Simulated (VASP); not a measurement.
# Os in VASP: single point with PBE

Aim: the single point of Os with PBE.

All numbers are computed with VASP 6.6.1; they aren't measurements. Logs are shortened: lines on timing, memory, paths and dates and some standing lists are left out, and cuts for length are marked.

## Step 1: The cell of the first run

The cell holds a slab with vacuum, 7 atoms: a = 2.740 Å, b = 2.740 Å, c = 26.979 Å, α = 90.00°, β = 90.00°, γ = 60.00°.

## Step 2: Single point, PBE

Input file INCAR:

```
SYSTEM = Os
PREC = Accurate
ENCUT = 520
EDIFF = 1E-6
ISMEAR = -1
SIGMA = 0.1
LREAL = .False.
LASPH = .True.
NELM = 60
ALGO = Normal
ISIF = 2
LWAVE = .False.
LCHARG = .False.
LDIPOL = .True.
IDIPOL = 3
DIPOL = 0.5 0.5 0.501
GGA = PE
NBANDS = 37
```

Input file KPOINTS:

```
Automatic mesh
0
Gamma
  13 13 1
  0 0 0
```

Input file POSCAR:

```
Os
1.0
    2.7400000000      0.0000000000      0.0000000000
    1.3700000000      2.3729096064      0.0000000000
    0.0000000000      0.0000000000     26.9793800000
Os
7
Direct
    0.0000000000      0.0000000000      0.2594574078
    0.6666666667      0.6666666667      0.3396382719
    0.0000000000      0.0000000000      0.4198191359
    0.6666666667      0.6666666667      0.5009835160
    0.0000000000      0.0000000000      0.5822170672
    0.6666666667      0.6666666667      0.6628787444
    0.0000000000      0.0000000000      0.7407895096
```

Potentials or basis: VASP PAW PBE potentials, release 64 (Os).

The run is started by

```console
> cat potpaw_PBE.64/Os/POTCAR > POTCAR
> mpirun -np 1 vasp_std > vasp.out
```

OUTCAR:

```text
SYSTEM = Os
   PREC = Accurate
   ENCUT = 520
   EDIFF = 1E-6
   ISMEAR = -1
   LREAL = .False.
   LASPH = .True.
   NELM = 60
   ISIF = 2
   GGA = PE

 ion  position               nearest neighbor table
   1  0.000  0.000  0.259-   2 2.68   2 2.68   2 2.68
   2  0.667  0.667  0.340-   3 2.68   3 2.68   3 2.68   1 2.68   1 2.68   1 2.68
   3  0.000  0.000  0.420-   2 2.68   2 2.68   2 2.68   4 2.70   4 2.70   4 2.70
   4  0.667  0.667  0.501-   3 2.70   3 2.70   3 2.70   5 2.70   5 2.70   5 2.70
   5  0.000  0.000  0.582-   6 2.69   6 2.69   6 2.69   4 2.70   4 2.70   4 2.70
   6  0.667  0.667  0.663-   7 2.63   7 2.63   7 2.63   5 2.69   5 2.69   5 2.69
   7  0.000  0.000  0.741-   6 2.63   6 2.63   6 2.63

  LATTYP: Found a hexagonal cell.
 ALAT       =     2.7400000000
 C/A-ratio  =     9.8464890510

  Lattice vectors:

 A1 = (  -1.3700000000,  -2.3729096064,   0.0000000000)
 A2 = (   2.7400000000,   0.0000000000,   0.0000000000)
 A3 = (   0.0000000000,   0.0000000000,  26.9793800000)

Analysis of symmetry for initial positions (statically):
=====================================================================
 Subroutine PRICEL returns:
 Original cell was already a primitive cell.

 Routine SETGRP: Setting up the symmetry group for a
 hexagonal supercell.

 Subroutine GETGRP returns: Found  6 space group operations
 (whereof  6 operations were pure point group operations)
 out of a pool of 24 trial point group operations.

The static configuration has the point symmetry C_3v.

Analysis of symmetry for dynamics (positions and initial velocities):
=====================================================================
 Subroutine PRICEL returns:
 Original cell was already a primitive cell.

 Routine SETGRP: Setting up the symmetry group for a
 hexagonal supercell.

 Subroutine GETGRP returns: Found  6 space group operations
 (whereof  6 operations were pure point group operations)
 out of a pool of 24 trial point group operations.

The dynamic configuration has the point symmetry C_3v.

 Subroutine INISYM returns: Found  6 space group operations
 (whereof  6 operations are pure point group operations),
 and found     1 'primitive' translations

----------------------------------------------------------------------------------------

                                     Primitive cell

  volume of cell :     175.4138

  direct lattice vectors                    reciprocal lattice vectors
[... 103 lines left out ...]
   PSTRESS=    0.0 pullay stress
   NELECT =      56.0000    total number of electrons
   NUPDOWN=      -1.0000    fix difference up-down
   EMIN   =  10.00;   EMAX   =-10.00  energy-range for DOS
   EFERMI =   0.00;   METHOD = LEGACY
   ISMEAR =    -1;   SIGMA  =   0.10  broadening in eV -4-tet -1-fermi 0-gaus
   EFERMI_NEDOS =   21; number of points for ismear=-14 and -15
   IALGO  =     38    algorithm
   IMIX   =      4    mixing-type and parameters
     AMIX     =   0.40;   BMIX     =  1.00
     AMIX_MAG =   1.60;   BMIX_MAG =  1.00
  volume/ion in A,a.u.               =      25.06       169.11
  Fermi-wavevector in a.u.,A,eV,Ry     =   1.118879  2.114374 17.032986  1.251889
  Thomas-Fermi vector in A             =   2.255513
   LORBIT       =      0    0 simple, 1 ext, 2 COOP (PROOUT), +10 PAW based schemes
   GGA     = PE    functional components
   LHFCALC =     F    Hartree Fock is set to
   AEXX    =    0.0000 exact exchange contribution
   IVDW    =     0    specifies the selected vdW correction
   LEPSILON=     F    determine dielectric tensor
   LRPA    =     F    only Hartree local field effects (RPA)
 non-spin polarized calculation
  energy-cutoff  :      520.00
  volume of cell :      175.41
 maximum number of plane-waves:      4753
   NGX = 11   NGY = 11   NGZ =101

 dipolmoment           0.000000      0.000000      0.001270 electrons x Angstroem

 number of electron      56.0000003 magnetization

 dipolmoment           0.000000      0.000000     -0.001848 electrons x Angstroem

 Free energy of the ion-electron system (eV)
  ---------------------------------------------------
  ext. energy  EPLUGINS =         0.00000000
  ---------------------------------------------------
  free energy    TOTEN  =       -76.41252457 eV

  energy without entropy =      -76.23460909  energy(sigma->0) =      -76.32356683

 E-fermi :   2.9650     XC(G=0):  -8.6739

 val. band max:        2.9434225588   @ k =   0.3077  -0.0000   0.0000
 cond. band min:       2.9891681215   @ k =   0.1538  -0.0000   0.0000
 fundamental gap:      0.0457455627
 Fermi energy:         2.9650201637

 k-point     1 :       0.0000    0.0000    0.0000
  band No.  band energies     occupation
      1      -7.7068      2.00000
      2      -7.1391      2.00000
      3      -6.1810      2.00000
      4      -5.2445      2.00000
      5      -4.7629      2.00000
      6      -4.5948      2.00000
[... 829 lines left out ...]
     36       8.2765      0.00000
     37       8.7522      0.00000

------------------------ aborting loop because EDIFF is reached ----------------------------------------

 vacuum level on the upper side and lower side of the slab       (xc-potential included)        -0.320        -0.272

  FORCE on cell =-STRESS in cart. coord.  units (eV):
  Direction    XX          YY          ZZ          XY          YZ          ZX
  --------------------------------------------------------------------------------------
  -------------------------------------------------------------------------------------
  Total       -1.9248204     -1.9248204     -1.6104398      0.0000000      0.0000000     -0.0000000
  in kB      -17.5807364    -17.5807364    -14.7092782      0.0000000      0.0000000     -0.0000000
  external PRESSURE =     -16.6235837 kB  Pullay stress =       0.0000000 kB

 VOLUME and BASIS-vectors are now :
 -----------------------------------------------------------------------------
  energy-cutoff  :      520.00
  volume of cell :      175.41
      direct lattice vectors                 reciprocal lattice vectors
     2.740000000  0.000000000  0.000000000     0.364963504 -0.210711777  0.000000000
     1.370000000  2.372909606  0.000000000     0.000000000  0.421423554  0.000000000
     0.000000000  0.000000000 26.979380000     0.000000000  0.000000000  0.037065344

 POSITION                                       TOTAL-FORCE (eV/Angst)
 -----------------------------------------------------------------------------------
      0.00000      0.00000      7.00000         0.000000     -0.000000      0.724684
      2.74000      1.58194      9.16323         0.000000     -0.000000     -0.756578
      0.00000      0.00000     11.32646        -0.000000      0.000000      0.028158
      2.74000      1.58194     13.51622        -0.000000      0.000000      0.002255
      0.00000      0.00000     15.70786        -0.000000     -0.000000     -0.000889
      2.74000      1.58194     17.88406         0.000000      0.000000      0.014739
      0.00000      0.00000     19.98604        -0.000000     -0.000000     -0.012368
 -----------------------------------------------------------------------------------
    total drift:                               -0.000000     -0.000000     -0.000091

  FREE ENERGIE OF THE ION-ELECTRON SYSTEM (eV)
  ---------------------------------------------------
  free  energy   TOTEN  =       -76.4125245674 eV

  energy  without entropy=      -76.2346090852  energy(sigma->0) =      -76.32356683

 vacuum level on the upper side and lower side of the slab         8.032         8.078
```

stdout:

```text
POSCAR found type information on POSCAR Os
 POSCAR found :  1 types and       7 ions
 scaLAPACK will be used
 LDA part: xc-table for (Slater+PW92), standard interpolation
 POSCAR, INCAR and KPOINTS ok, starting setup
 FFT: planning ... GRIDC
 FFT: planning ... GRID_SOFT
 FFT: planning ... GRID
 WAVECAR not read
 entering main loop
```

Run time: 5.9 min. Hardware: 1 thread of Intel Xeon Platinum 8259CL at 2.50GHz (Skylake/Cascade Lake), shared host; peak memory 0.32 GiB.

Results:

* Free energy: -76.4125 eV
* Largest force: 0.757 eV/Å
* Band gap on the k mesh: zero (bands 28 and 29 overlap by 3.03 eV)

Forces on the atoms (eV/Å):
```
Os   0.000  0.000  0.725
Os   0.000  0.000 -0.757
Os   0.000  0.000  0.028
Os   0.000  0.000  0.002
Os   0.000  0.000 -0.001
Os   0.000  0.000  0.015
Os   0.000  0.000 -0.012
```

Caveat: spin-orbit coupling is left out, which moves the levels of the heavy elements.

The gap in the log of VASP goes by the Fermi energy; the results here count the filled bands.